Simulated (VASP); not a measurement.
Here is the system:

```xyz
2
Lattice="0.0000 2.0528 2.0528 2.0528 0.0000 2.0528 2.0528 2.0528 0.0000" Properties=species:S:1:pos:R:3 pbc="T T T"
V      0.0000     0.0000     0.0000
N      2.0528     2.0528     2.0528
```

These are r2SCAN meta-GGA with spin-orbit coupling, VASP's PBE PAW potentials (set 64) (plane waves; VASP) values and carry that method's errors. Settings: 520 eV cut-off, 14×14×14 Γ-centred mesh, Gaussian smearing of 0.050 eV, potentials V_sv N.

**Question.** What does the run give for the energy per atom (σ→0), band gap (over mesh and band path) with the smallest direct gap where there is one?

**Answer.** 
- band gap (over mesh and band path): none (metal, semimetal or under 0.01 eV)
- energy per atom (σ→0): -12.804 eV/atom

The compound is VN in the rock salt structure, which distorts at low temperature. It was relaxed first. VASP warned that the highest band is occupied, so more bands are needed.
